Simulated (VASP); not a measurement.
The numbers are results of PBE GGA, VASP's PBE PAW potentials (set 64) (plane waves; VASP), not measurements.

VASP ran on this input.

**INCAR**
```
SYSTEM = Sc3InN
PREC = Accurate; ENCUT = 520; LREAL = .False.
LASPH = .True.
EDIFF = 1E-6; NELM = 100; ALGO = All
LMAXMIX = 4
ISMEAR = 1; SIGMA = 0.1
GGA = PE
ISIF = 2
LWAVE = .False.; LCHARG = .False.
```

**KPOINTS**
```
Regular mesh
0
Gamma
  6 6 6
0 0 0
```

POSCAR:
```
Sc3InN
1
    4.4644600000     0.0000000000     0.0000000000
    0.0000000000     4.4644600000     0.0000000000
    0.0000000000     0.0000000000     4.4644600000
Sc In N
3 1 1
Direct
  0.5000000000   0.5000000000   0.0000000000
  0.0000000000   0.5000000000   0.5000000000
  0.5000000000   0.0000000000   0.5000000000
  0.0000000000   0.0000000000   0.0000000000
  0.5000000000   0.5000000000   0.5000000000
```

POTCAR, in this order: Sc_sv In_d N (PBE.64 set). Program: vasp_std.

The run wrote:

OSZICAR:
```
       N       E                     dE             d eps       ncg     rms           ort
DAV:   1     0.948495410705E+03    0.94850E+03   -0.24017E+04   600   0.212E+03
DAV:   2     0.757786607623E+02   -0.87272E+03   -0.86478E+03   600   0.788E+02
DAV:   3    -0.347572200745E+02   -0.11054E+03   -0.10888E+03   600   0.334E+02
DAV:   4    -0.422303658199E+02   -0.74731E+01   -0.73850E+01   600   0.734E+01
DAV:   5    -0.424849434464E+02   -0.25458E+00   -0.25130E+00   600   0.152E+01
SDA:   6    -0.204635716290E+02    0.22021E+02   -0.25130E+00   600   0.995E+02   0.000E+00
CGA:   7    -0.323101205093E+02   -0.11847E+02   -0.11409E+02   600   0.114E+02   0.769E+00
CGA:   8    -0.339068152626E+02   -0.15967E+01   -0.15927E+01   600   0.408E+01   0.453E-01
CGA:   9    -0.345034968207E+02   -0.59668E+00   -0.59605E+00   600   0.239E+01   0.791E-02
CGA:  10    -0.349656955859E+02   -0.46220E+00   -0.46280E+00   600   0.111E+01  -0.312E-01
CGA:  11    -0.351471111784E+02   -0.18142E+00   -0.18140E+00   600   0.329E+00  -0.144E-02
CGA:  12    -0.351977756817E+02   -0.50665E-01   -0.50669E-01   600   0.125E+00  -0.267E-03
CGA:  13    -0.352267230690E+02   -0.28947E-01   -0.28957E-01   600   0.546E-01  -0.165E-03
CGA:  14    -0.352373644982E+02   -0.10641E-01   -0.10645E-01   600   0.246E-01  -0.299E-03
CGA:  15    -0.352431797701E+02   -0.58153E-02   -0.58306E-02   600   0.133E-01  -0.278E-03
CGA:  16    -0.352466840620E+02   -0.35043E-02   -0.35097E-02   600   0.615E-02  -0.618E-04
CGA:  17    -0.352479998170E+02   -0.13158E-02   -0.13155E-02   600   0.232E-02   0.184E-04
CGA:  18    -0.352486290156E+02   -0.62920E-03   -0.62876E-03   600   0.120E-02   0.940E-05
CGA:  19    -0.352489430009E+02   -0.31399E-03   -0.31340E-03   600   0.496E-03   0.113E-04
CGA:  20    -0.352490737434E+02   -0.13074E-03   -0.13062E-03   600   0.243E-03   0.238E-05
CGA:  21    -0.352491555561E+02   -0.81813E-04   -0.82464E-04   600   0.166E-03  -0.546E-05
CGA:  22    -0.352492045975E+02   -0.49041E-04   -0.49048E-04   600   0.775E-04  -0.828E-07
CGA:  23    -0.352492255588E+02   -0.20961E-04   -0.20860E-04   600   0.356E-04   0.311E-05
CGA:  24    -0.352492370258E+02   -0.11467E-04   -0.11470E-04   600   0.173E-04  -0.507E-07
CGA:  25    -0.352492423448E+02   -0.53190E-05   -0.54197E-05   600   0.813E-05  -0.152E-05
CGA:  26    -0.352492446611E+02   -0.23163E-05   -0.23301E-05   600   0.438E-05  -0.239E-06
CGA:  27    -0.352492458564E+02   -0.11953E-05   -0.11889E-05   600   0.211E-05   0.298E-06
CGA:  28    -0.352492466060E+02   -0.74964E-06   -0.74724E-06   600   0.998E-06   0.293E-07
   1 F= -.35249247E+02 E0= -.35248800E+02  d E =-.134003E-02
```

File OUTCAR:
```
------------------------ aborting loop because EDIFF is reached ----------------------------------------
  FORCE on cell =-STRESS in cart. coord.  units (eV):
  Direction    XX          YY          ZZ          XY          YZ          ZX
  --------------------------------------------------------------------------------------
  Total        0.3865806      0.3865806      0.3865806     -0.0000000     -0.0000000      0.0000000
  in kB        6.9605539      6.9605539      6.9605539     -0.0000000     -0.0000000      0.0000000
  external PRESSURE =       6.9605539 kB  Pullay stress =       0.0000000 kB
  volume of cell :       88.98
      direct lattice vectors                 reciprocal lattice vectors
     4.464460000  0.000000000  0.000000000     0.223991255  0.000000000  0.000000000
     0.000000000  4.464460000  0.000000000     0.000000000  0.223991255  0.000000000
     0.000000000  0.000000000  4.464460000     0.000000000  0.000000000  0.223991255
  FREE ENERGIE OF THE ION-ELECTRON SYSTEM (eV)
  ---------------------------------------------------
  free  energy   TOTEN  =       -35.2492466060 eV

  energy  without entropy=      -35.2479065765  energy(sigma->0) =      -35.24879993
```
(Selected blocks of OUTCAR.)

The structure comes from a computed database's Sc3InN entry (Pm-3m); how it stands against other phases isn't given here. The cell was not relaxed at this level. The run is one of a series of settings (ALGO = All against the base run), some of them coarse on purpose. The electron count is odd and the run is not spin-polarised, which forces a metal.
